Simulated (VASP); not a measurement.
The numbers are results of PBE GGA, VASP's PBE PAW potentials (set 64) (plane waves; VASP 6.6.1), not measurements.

The input files of a VASP run:

**KPOINTS**
```
Automatic mesh
0
Gamma
6 6 6
0 0 0
```

INCAR:
```
SYSTEM=GaP
PREC=Accurate; ENCUT=400; LREAL=.FALSE.
LASPH=.TRUE.
EDIFF=1E-6; NELM=100; ALGO=Normal
LMAXMIX=4
ISMEAR=0; SIGMA=0.05
GGA=PE
ISIF=2
LWAVE=.FALSE.; LCHARG=.FALSE.
```

**POSCAR**
```
GaP
1
    0.0000000000     2.7795000000     2.7795000000
    2.7795000000     0.0000000000     2.7795000000
    2.7795000000     2.7795000000     0.0000000000
Ga P
1 1
Direct
  0.0000000000   0.0000000000   0.0000000000
  0.2500000000   0.2500000000   0.2500000000
```

POTCAR, in this order: Ga_d P (PBE.64 set). Program: vasp_std.

Output of the run:

### OSZICAR
```
       N       E                     dE             d eps       ncg     rms          rms(c)
DAV:   1     0.685606474001E+02    0.68561E+02   -0.82766E+03   437   0.162E+03
DAV:   2    -0.431751741267E+01   -0.72878E+02   -0.70426E+02   456   0.283E+02
DAV:   3    -0.927381688496E+01   -0.49563E+01   -0.49382E+01   521   0.684E+01
DAV:   4    -0.935755555566E+01   -0.83739E-01   -0.83710E-01   506   0.948E+00
DAV:   5    -0.935983432321E+01   -0.22788E-02   -0.22785E-02   506   0.126E+00    0.399E+00
DAV:   6    -0.912450687186E+01    0.23533E+00   -0.46864E-01   625   0.120E+01    0.261E+00
DAV:   7    -0.910207344586E+01    0.22433E-01   -0.10366E-01   519   0.227E+00    0.107E+00
DAV:   8    -0.910241550868E+01   -0.34206E-03   -0.13837E-02   486   0.171E+00    0.137E-01
DAV:   9    -0.910282411549E+01   -0.40861E-03   -0.15678E-03   543   0.681E-01    0.946E-02
DAV:  10    -0.910289959368E+01   -0.75478E-04   -0.13184E-04   560   0.119E-01    0.496E-02
DAV:  11    -0.910298170180E+01   -0.82108E-04   -0.12865E-04   451   0.117E-01    0.734E-03
DAV:  12    -0.910298074715E+01    0.95465E-06   -0.49615E-06   506   0.339E-02
   1 F= -.91029807E+01 E0= -.91029807E+01  d E =-.205243E-14
```

### OUTCAR
```
------------------------ aborting loop because EDIFF is reached ----------------------------------------
  FORCE on cell =-STRESS in cart. coord.  units (eV):
  Direction    XX          YY          ZZ          XY          YZ          ZX
  --------------------------------------------------------------------------------------
  Total       -0.6156924     -0.6156924     -0.6156924      0.0000000      0.0000000      0.0000000
  in kB      -22.9691212    -22.9691212    -22.9691212      0.0000000      0.0000000      0.0000000
  external PRESSURE =     -22.9691212 kB  Pullay stress =       0.0000000 kB
  volume of cell :       42.95
      direct lattice vectors                 reciprocal lattice vectors
     0.000000000  2.779500000  2.779500000    -0.179888469  0.179888469  0.179888469
     2.779500000  0.000000000  2.779500000     0.179888469 -0.179888469  0.179888469
     2.779500000  2.779500000  0.000000000     0.179888469  0.179888469 -0.179888469
  FREE ENERGIE OF THE ION-ELECTRON SYSTEM (eV)
  ---------------------------------------------------
  free  energy   TOTEN  =        -9.1029807471 eV

  energy  without entropy=       -9.1029807471  energy(sigma->0) =       -9.10298075
```
(Selected blocks of OUTCAR.)

File OUTCAR:
```
 val. band max:        4.0740958149   @ k =   0.0000   0.0000   0.0000

 cond. band min:       5.4148174794   @ k =   0.0000   0.0000   0.0000


 Fermi energy:         4.3289237037

 k-point     1 :       0.0000    0.0000    0.0000
  band No.  band energies     occupation
      1     -10.3957      2.00000
      2     -10.3957      2.00000
      3     -10.3957      2.00000
      4     -10.3130      2.00000
      5     -10.3130      2.00000
      6      -7.9900      2.00000
      7       4.0741      2.00000
      8       4.0741      2.00000
      9       4.0741      2.00000
     10       5.4148      0.00000
     11       7.9685      0.00000
     12       7.9685      0.00000
     13       7.9685      0.00000

 k-point     2 :       0.1667    0.0000    0.0000
  band No.  band energies     occupation
      1     -10.4132      2.00000
      2     -10.3896      2.00000
      3     -10.3896      2.00000
      4     -10.3132      2.00000
      5     -10.3132      2.00000
      6      -7.6611      2.00000
      7       1.7233      2.00000
      8       3.7354      2.00000
      9       3.7354      2.00000
     10       6.2150      0.00000
     11       8.4808      0.00000
     12       8.4808      0.00000
     13       8.9028      0.00000

 k-point     3 :       0.3333    0.0000    0.0000
  band No.  band energies     occupation
      1     -10.4446      2.00000
      2     -10.3791      2.00000
      3     -10.3791      2.00000
      4     -10.3102      2.00000
      5     -10.3102      2.00000
      6      -6.7915      2.00000
      7      -0.9273      2.00000
      8       3.2376      2.00000
      9       3.2376      2.00000
     10       5.7816      0.00000
     11       8.8693      0.00000
     12       8.8693      0.00000
     13      11.3699      0.00000

 k-point     4 :       0.5000    0.0000    0.0000
  band No.  band energies     occupation
      1     -10.4593      2.00000
      2     -10.3755      2.00000
      3     -10.3755      2.00000
...
```

The compound is GaP in the zinc blende structure. The cell was not relaxed at this level and is stretched, as the negative pressure shows. Stretching lowers the conduction band at Γ, so the direct gap here belongs to this cell: GaP at its equilibrium volume has an indirect gap, with the conduction band minimum near X.
